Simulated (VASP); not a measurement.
# CeSiPt3 with PBE + U: from relaxation to properties, part 7 of 10

Aim: relax CeSiPt3 with PBE + U, compute its properties on that cell and hold them against experiment. The start is a computed cell from the Materials Project.

VASP 6.6.1, plane waves and PAW; the level of theory is named at each step.

Still holding for the runs below: This run allows spin, but its moments start at zero, where symmetry between the spins tends to hold them, although Ce can carry a moment. The k-mesh is coarse for a metal. DFT+U on an f shell has many metastable occupations, and no search among them was made.

So far. Step 7 (Full relaxation (PBE + U)): It ends with a largest force of 0.004 eV/Å and a pressure of 0.00 GPa. Step 8 (Density, ELF and potential (PBE + U)): In this run the pressure is -0.02 GPa, small enough to go on.

### 9. Band structure (PBE + U)

Level of this step: PBE, DFT+U (Ce f 7 eV), zero-moment start; plane waves and PAW (Ce, Si, Pt) (VASP).

Levels along the symmetry lines show where the bands peak and cross; KPOINTS_OPT computes them in the converged potential.

INCAR

```
SYSTEM = CeSiPt3
PREC = Accurate
ENCUT = 400
EDIFF = 1E-06
NELM = 150
ISMEAR = 1
SIGMA = 0.2
LREAL = .FALSE.
ALGO = Normal
GGA = PE
NBANDS = 40
ISPIN = 2
MAGMOM = -0 0 0 0 0
LDAU = .TRUE.
LDAUTYPE = 2
LDAUL = 3 -1 -1
LDAUU = 7 0 0
LDAUJ = 0 0 0
LDAUPRINT = 1
LASPH = .TRUE.
LMAXMIX = 6
AMIX = 0.2
BMIX = 1E-04
AMIX_MAG = 0.8
BMIX_MAG = 1E-04
LORBIT = 11
LWAVE = .FALSE.
LCHARG = .FALSE.
KPAR = 8
```

POSCAR

```
CeSiPt3
1.0
    4.0691992022      0.0000000000      0.0000000000
    0.0000000000      4.0691992022      0.0000000000
    0.0000000000      0.0000000000      5.5232281256
Ce Si Pt
1 1 3
Direct
    0.5000000000      0.5000000000      0.7321907430
    0.0000000000      0.0000000000      0.0056179126
    0.5000000000      0.0000000000      0.2373547345
    0.0000000000      0.5000000000      0.2373547345
    0.0000000000      0.0000000000      0.5878818655
```

KPOINTS

```
Automatic mesh
0
Gamma
5 5 4
0 0 0
```

KPOINTS_OPT

```
Line mode
16
Line-mode
Reciprocal
  0.00000000   0.00000000   0.00000000 GAMMA
  0.00000000   0.50000000   0.00000000 X

  0.00000000   0.50000000   0.00000000 X
  0.50000000   0.50000000   0.00000000 M

  0.50000000   0.50000000   0.00000000 M
  0.00000000   0.00000000   0.00000000 GAMMA

  0.00000000   0.00000000   0.00000000 GAMMA
  0.00000000   0.00000000   0.50000000 Z

  0.00000000   0.00000000   0.50000000 Z
  0.00000000   0.50000000   0.50000000 R

  0.00000000   0.50000000   0.50000000 R
  0.50000000   0.50000000   0.50000000 A

  0.50000000   0.50000000   0.50000000 A
  0.00000000   0.00000000   0.50000000 Z

  0.00000000   0.50000000   0.00000000 X
  0.00000000   0.50000000   0.50000000 R

  0.50000000   0.50000000   0.00000000 M
  0.50000000   0.50000000   0.50000000 A
```

The projector-augmented-wave data sets are Ce, Si and Pt (PBE family, release 64).

Command:

```
mpirun -np 8 vasp_std
```

What it wrote:

```text
[... set-up lines as in an earlier step ...]
 entering main loop
       N       E                     dE             d eps       ncg     rms          rms(c)
DAV:   1     0.337435543804E+03    0.33744E+03   -0.16219E+04  2896   0.105E+03
DAV:   2    -0.566561520204E+00   -0.33800E+03   -0.28431E+03  3152   0.259E+02
DAV:   3    -0.351666057834E+02   -0.34600E+02   -0.32729E+02  3424   0.853E+01
DAV:   4    -0.364677382637E+02   -0.13011E+01   -0.12938E+01  4144   0.153E+01
DAV:   5    -0.365289464495E+02   -0.61208E-01   -0.61089E-01  4664   0.243E+00    0.206E+01
DAV:   6    -0.331394650915E+02    0.33895E+01   -0.60166E+00  3624   0.130E+01    0.125E+01
DAV:   7    -0.326842930678E+02    0.45517E+00   -0.15826E+00  4000   0.105E+01    0.862E+00
DAV:   8    -0.324255518654E+02    0.25874E+00   -0.83647E-01  4488   0.941E+00    0.657E+00
DAV:   9    -0.323179938515E+02    0.10756E+00   -0.24404E-01  3856   0.365E+00    0.337E+00
DAV:  10    -0.323213161474E+02   -0.33223E-02   -0.46274E-02  4488   0.113E+00    0.166E+00
DAV:  11    -0.323154885971E+02    0.58276E-02   -0.45888E-02  3632   0.183E+00    0.587E-01
DAV:  12    -0.323153466267E+02    0.14197E-03   -0.12177E-02  3904   0.727E-01    0.395E-01
DAV:  13    -0.323159670733E+02   -0.62045E-03   -0.13144E-03  4232   0.296E-01    0.176E-01
DAV:  14    -0.323164628473E+02   -0.49577E-03   -0.34347E-04  4560   0.126E-01    0.873E-02
DAV:  15    -0.323170248704E+02   -0.56202E-03   -0.32770E-04  4560   0.938E-02    0.786E-02
DAV:  16    -0.323169673575E+02    0.57513E-04   -0.45248E-05  4184   0.316E-02    0.688E-02
DAV:  17    -0.323170772116E+02   -0.10985E-03   -0.75303E-05  3992   0.445E-02    0.532E-02
DAV:  18    -0.323171974383E+02   -0.12023E-03   -0.48607E-05  4024   0.473E-02    0.399E-02
DAV:  19    -0.323172748971E+02   -0.77459E-04   -0.71343E-05  3712   0.662E-02    0.165E-02
DAV:  20    -0.323172809151E+02   -0.60180E-05   -0.22303E-05  4832   0.233E-02    0.612E-03
DAV:  21    -0.323172814419E+02   -0.52682E-06   -0.44399E-06  3144   0.161E-02
   1 F= -.32317281E+02 E0= -.32328163E+02  d E =0.326434E-01  mag=    -0.0001
 Start KPOINTS_OPT (optional k-point list driver)
k-point batch [1-18\144]
       N       E                     dE             ncg
DAV:   1     0.873180622423E+04   -0.11638E+04     2904
DAV:   2     0.281969395222E+04   -0.59121E+04     3240
DAV:   3     0.218876675256E+04   -0.63093E+03     3384
DAV:   4     0.216672853048E+04   -0.22038E+02     3896
DAV:   5     0.216559418122E+04   -0.11343E+01     4936
DAV:   6     0.216558150923E+04   -0.12672E-01     3920
DAV:   7     0.216558128416E+04   -0.22507E-03     4360
DAV:   8     0.216558126777E+04   -0.16396E-04     4592
DAV:   9     0.216558126722E+04   -0.54846E-06     2224
[...]
k-point batch [127-144\144]
       N       E                     dE             ncg
DAV:   1     0.855593623946E+04   -0.16126E+05     2904
DAV:   2     0.282583862706E+04   -0.57301E+04     3256
DAV:   3     0.222982187455E+04   -0.59602E+03     3344
DAV:   4     0.220637314320E+04   -0.23449E+02     4592
DAV:   5     0.220570616818E+04   -0.66698E+00     4096
DAV:   6     0.220569297006E+04   -0.13198E-01     4640
DAV:   7     0.220569266806E+04   -0.30200E-03     4152
DAV:   8     0.220569264543E+04   -0.22629E-04     4376
DAV:   9     0.220569264467E+04   -0.75786E-06     2384
```

Elapsed: 58 s, on 8 MPI ranks of Intel Xeon 6975P-C (Granite Rapids), shared host; peak memory 2.6 GiB; 6.1 min of CPU time.

OUTCAR, selected parts (step 9):

```text
   k-points           NKPTS =     18   k-points in BZ     NKDIM =     18   number of bands    NBANDS=     40

   NELECT =      46.0000    total number of electrons

atom =   1  type =  1  l = 3

 onsite density matrix

spin component  1

  0.0593  0.0000 -0.0461 -0.0000  0.0000  0.0000 -0.0000
  0.0000  0.0138 -0.0000 -0.0000  0.0000 -0.0000 -0.0000
 -0.0461 -0.0000  0.0712  0.0000  0.0000 -0.0000  0.0000
 -0.0000 -0.0000  0.0000  0.0145 -0.0000  0.0000 -0.0000
  0.0000  0.0000  0.0000 -0.0000  0.0712 -0.0000  0.0461
  0.0000 -0.0000 -0.0000  0.0000 -0.0000  0.0213 -0.0000
 -0.0000 -0.0000  0.0000 -0.0000  0.0461 -0.0000  0.0593

spin component  2

  0.0593  0.0000 -0.0461  0.0000  0.0000  0.0000 -0.0000
  0.0000  0.0138 -0.0000 -0.0000  0.0000 -0.0000 -0.0000
 -0.0461 -0.0000  0.0711  0.0000 -0.0000 -0.0000  0.0000
  0.0000 -0.0000  0.0000  0.0145 -0.0000  0.0000 -0.0000
  0.0000  0.0000 -0.0000 -0.0000  0.0711 -0.0000  0.0461
  0.0000 -0.0000 -0.0000  0.0000 -0.0000  0.0213 -0.0000
 -0.0000 -0.0000  0.0000 -0.0000  0.0461 -0.0000  0.0593

 occupancies and eigenvectors

  o =  0.0138  v =  0.0000  1.0000 -0.0000  0.0000 -0.0000 -0.0000  0.0000  0.0000  0.0000  0.0000  0.0000  0.0000  0.0000  0.0000      0.0000  0.0000  0.0000  0.0000  0.0000  0.0000  0.0000  0.0000  0.0000  0.0000  0.0000  0.0000  0.0000  0.0000
  o =  0.0138  v =  0.0000  0.0000  0.0000  0.0000  0.0000  0.0000  0.0000  0.0000  1.0000 -0.0000  0.0000  0.0000 -0.0000 -0.0000      0.0000  0.0000  0.0000  0.0000  0.0000  0.0000  0.0000  0.0000  0.0000  0.0000  0.0000  0.0000  0.0000  0.0000
  o =  0.0145  v =  0.0000 -0.0000 -0.0000  1.0000  0.0000 -0.0000 -0.0000  0.0000  0.0000  0.0000  0.0000  0.0000  0.0000  0.0000      0.0000  0.0000  0.0000  0.0000  0.0000  0.0000  0.0000  0.0000  0.0000  0.0000  0.0000  0.0000  0.0000  0.0000
  o =  0.0145  v =  0.0000  0.0000  0.0000  0.0000  0.0000  0.0000  0.0000  0.0000 -0.0000  0.0000  1.0000 -0.0000 -0.0000  0.0000      0.0000  0.0000  0.0000  0.0000  0.0000  0.0000  0.0000  0.0000  0.0000  0.0000  0.0000  0.0000  0.0000  0.0000
  o =  0.0188  v =  0.0000  0.0000  0.0000 -0.0000  0.6606 -0.0000 -0.7507  0.0000  0.0000  0.0000  0.0000  0.0000  0.0000  0.0000      0.0000  0.0000  0.0000  0.0000  0.0000  0.0000  0.0000  0.0000  0.0000  0.0000  0.0000  0.0000  0.0000  0.0000
  o =  0.0188  v = -0.7507  0.0000 -0.6606 -0.0000  0.0000  0.0000 -0.0000  0.0000  0.0000  0.0000  0.0000  0.0000  0.0000  0.0000      0.0000  0.0000  0.0000  0.0000  0.0000  0.0000  0.0000  0.0000  0.0000  0.0000  0.0000  0.0000  0.0000  0.0000
  o =  0.0188  v =  0.0000  0.0000  0.0000  0.0000  0.0000  0.0000  0.0000  0.0000 -0.0000  0.0000  0.0000  0.6606 -0.0000 -0.7507      0.0000  0.0000  0.0000  0.0000  0.0000  0.0000  0.0000  0.0000  0.0000  0.0000  0.0000  0.0000  0.0000  0.0000
  o =  0.0188  v =  0.0000  0.0000  0.0000  0.0000  0.0000  0.0000  0.0000 -0.7507  0.0000 -0.6606  0.0000  0.0000  0.0000 -0.0000      0.0000  0.0000  0.0000  0.0000  0.0000  0.0000  0.0000  0.0000  0.0000  0.0000  0.0000  0.0000  0.0000  0.0000
  o =  0.0213  v =  0.0000 -0.0000 -0.0000 -0.0000 -0.0000 -1.0000  0.0000  0.0000  0.0000  0.0000  0.0000  0.0000  0.0000  0.0000      0.0000  0.0000  0.0000  0.0000  0.0000  0.0000  0.0000  0.0000  0.0000  0.0000  0.0000  0.0000  0.0000  0.0000
  o =  0.0213  v =  0.0000  0.0000  0.0000  0.0000  0.0000  0.0000  0.0000  0.0000 -0.0000 -0.0000 -0.0000 -0.0000 -1.0000  0.0000      0.0000  0.0000  0.0000  0.0000  0.0000  0.0000  0.0000  0.0000  0.0000  0.0000  0.0000  0.0000  0.0000  0.0000
  o =  0.1117  v =  0.0000  0.0000  0.0000  0.0000  0.0000  0.0000  0.0000 -0.6606  0.0000  0.7507 -0.0000 -0.0000 -0.0000  0.0000      0.0000  0.0000  0.0000  0.0000  0.0000  0.0000  0.0000  0.0000  0.0000  0.0000  0.0000  0.0000  0.0000  0.0000
  o =  0.1117  v =  0.0000  0.0000  0.0000  0.0000  0.0000  0.0000  0.0000  0.0000  0.0000 -0.0000 -0.0000 -0.7507  0.0000 -0.6606      0.0000  0.0000  0.0000  0.0000  0.0000  0.0000  0.0000  0.0000  0.0000  0.0000  0.0000  0.0000  0.0000  0.0000
  o =  0.1118  v = -0.6606  0.0000  0.7507  0.0000 -0.0000 -0.0000  0.0000  0.0000  0.0000  0.0000  0.0000  0.0000  0.0000  0.0000      0.0000  0.0000  0.0000  0.0000  0.0000  0.0000  0.0000  0.0000  0.0000  0.0000  0.0000  0.0000  0.0000  0.0000
  o =  0.1118  v =  0.0000 -0.0000 -0.0000  0.0000 -0.7507  0.0000 -0.6606  0.0000  0.0000  0.0000  0.0000  0.0000  0.0000  0.0000      0.0000  0.0000  0.0000  0.0000  0.0000  0.0000  0.0000  0.0000  0.0000  0.0000  0.0000  0.0000  0.0000  0.0000

 E-fermi :   9.8595

 spin component 1
 k-point     1 :       0.0000    0.0000    0.0000
  band No.  band energies     occupation
    ...
     20       8.1705      1.00000
     21       8.3511      1.00000
     22       9.5898      1.03347
     23       9.8042      0.72419
     24       9.8042      0.72419
     25      10.2327     -0.01203
     26      10.2327     -0.01203
     27      10.4109     -0.00034
     28      10.8072     -0.00000
     29      10.8124     -0.00000
    ...

 k-point     2 :       0.2000    0.0000    0.0000
  band No.  band energies     occupation
    ...
     19       7.7233      1.00000
     20       7.9465      1.00000
     21       8.4472      1.00000
     22       8.7957      1.00000
     23       9.1132      1.00000
     24      10.1098     -0.03535
     25      10.1970     -0.01909
     26      10.3786     -0.00075
     27      10.4821     -0.00005
     28      10.7851     -0.00000
    ...

  Total       -0.0030883     -0.0030883      0.0086568      0.0000000      0.0000000      0.0000000
  in kB       -0.0541021     -0.0541021      0.1516548      0.0000000      0.0000000      0.0000000
  external PRESSURE =       0.0144835 kB  Pullay stress =       0.0000000 kB

 POSITION                                       TOTAL-FORCE (eV/Angst)
 -----------------------------------------------------------------------------------
      2.03460      2.03460      4.04406        -0.000000      0.000000     -0.004273
      0.00000      0.00000      0.03103        -0.000000      0.000000      0.001652
      2.03460      0.00000      1.31096        -0.000000      0.000000      0.002510
      0.00000      2.03460      1.31096         0.000000     -0.000000      0.002510
      0.00000      0.00000      3.24701         0.000000      0.000000     -0.002400
 -----------------------------------------------------------------------------------
    total drift:                               -0.000000      0.000000      0.001240

  FREE ENERGIE OF THE ION-ELECTRON SYSTEM (eV)
  ---------------------------------------------------
  free  energy   TOTEN  =       -32.3172814419 eV

  energy  without entropy=      -32.3499248310  energy(sigma->0) =      -32.32816257

 magnetization (x)
# of ion       s       p       d       f       tot
--------------------------------------------------
    1       -0.000  -0.000  -0.000   0.000   0.000
    2        0.000  -0.000   0.000   0.000  -0.000
    3       -0.000   0.000  -0.000   0.000  -0.000
    4       -0.000   0.000  -0.000   0.000  -0.000
    5       -0.000  -0.000  -0.000   0.000  -0.000
--------------------------------------------------
tot         -0.000  -0.000  -0.000   0.000   0.000

[... 7 parts as in an earlier step ...]

[... 14 further parts left out ...]
```

Spin-orbit coupling is off here; with elements this heavy it splits and shifts levels by tenths of an eV or more.

Numbers from this step:

```
SCF cycles : 21
bands      : 40
pressure   : 0.001448 GPa
```

Both spin channels agree. The electronic bands at the labelled points (eV, zero at the Fermi level; # counts the bands kept):

```tsv
point	#15	#16	#17	#18	#19	#20	#21	#22
Γ	-1.69	-1.51	-0.27	-0.06	-0.06	0.37	0.37	0.55
0.47 of the way	-1.92	-1.61	-1.08	-0.74	0.26	0.36	0.53	0.63
X	-2.35	-2.24	-1.30	0.07	0.29	0.35	0.39	0.71
0.47 of the way	-2.28	-2.01	-1.49	-0.26	0.06	0.33	0.43	0.86
M	-1.85	-1.81	-1.13	-0.52	-0.52	0.37	0.37	0.82
0.47 of the way	-2.21	-1.94	-0.82	-0.41	0.19	0.44	0.47	0.76
Γ	-1.69	-1.51	-0.27	-0.06	-0.06	0.37	0.37	0.55
0.53 of the way	-1.61	-0.72	-0.27	0.12	0.12	0.57	0.57	0.68
Z	-1.63	-0.27	-0.22	0.14	0.14	0.75	0.76	0.76
0.47 of the way	-1.88	-1.56	-0.82	-0.07	0.33	0.75	0.85	0.89
R	-2.48	-2.37	-1.77	-1.30	0.27	0.36	0.84	0.85
0.47 of the way	-2.32	-1.78	-1.61	-1.13	0.19	0.36	0.73	0.83
A	-1.83	-1.71	-0.57	-0.57	0.12	0.36	0.36	0.70
0.47 of the way	-2.17	-1.87	-0.61	-0.38	0.30	0.56	0.59	0.85
Z	-1.63	-0.27	-0.22	0.14	0.14	0.75	0.76	0.76
jump to X	-2.35	-2.24	-1.30	0.07	0.29	0.35	0.39	0.71
0.53 of the way	-2.42	-2.31	-1.66	-0.45	0.25	0.33	0.80	0.87
R	-2.48	-2.37	-1.77	-1.30	0.27	0.36	0.84	0.85
jump to M	-1.85	-1.81	-1.13	-0.52	-0.52	0.37	0.37	0.82
0.53 of the way	-1.82	-1.77	-0.50	-0.50	-0.49	0.37	0.37	0.77
A	-1.83	-1.71	-0.57	-0.57	0.12	0.36	0.36	0.70
```

Of the projections kept (Ce, Si, Pt), the largest for each band there; the rest of the weight can lie on other orbitals:

```tsv
point	#15	#16	#17	#18	#19	#20	#21	#22
Γ	Pt 0.85	Pt 0.99	Pt 1.00	Ce 0.54	Ce 0.54	Ce 0.89	Ce 0.89	Ce 0.90
X	Pt 0.99	Pt 0.97	Pt 0.67	Pt 0.75	Ce 0.98	Ce 0.75	Pt 0.59	Ce 0.82
M	Pt 1.00	Pt 0.99	Pt 0.65	Pt 0.58	Pt 0.58	Ce 0.94	Ce 0.94	Ce 0.85
Γ	Pt 0.85	Pt 0.99	Pt 1.00	Ce 0.54	Ce 0.54	Ce 0.89	Ce 0.89	Ce 0.90
Z	Pt 1.00	Pt 1.00	Ce 0.54	Ce 0.86	Ce 0.86	Ce 0.87	Ce 0.69	Ce 0.69
R	Pt 0.98	Pt 0.95	Pt 0.87	Pt 0.85	Ce 0.92	Ce 0.97	Ce 0.98	Ce 0.97
```

There is no gap at this level.

(Continued in part 8 of 10.)

[Lines on the potential files, build, host, timing and source positions are cut from VASP's logs without a mark.]

[Logs are printed without paths, hosts, clocks, repeated set-up lines and the standing remarks that a program may print on its own settings, such as how far it seeks lower states.]

[Hosts, paths, dates, database ids (printed as entryN), source tags and the programs' standing remarks are cut or masked in the printed files.]

[A measured line is paired with the nearest computed mode of its activity, which favours agreement.]

[In band tables of VASP the shares of atoms and orbitals are scaled to a sum of 1 inside the atoms' spheres.]
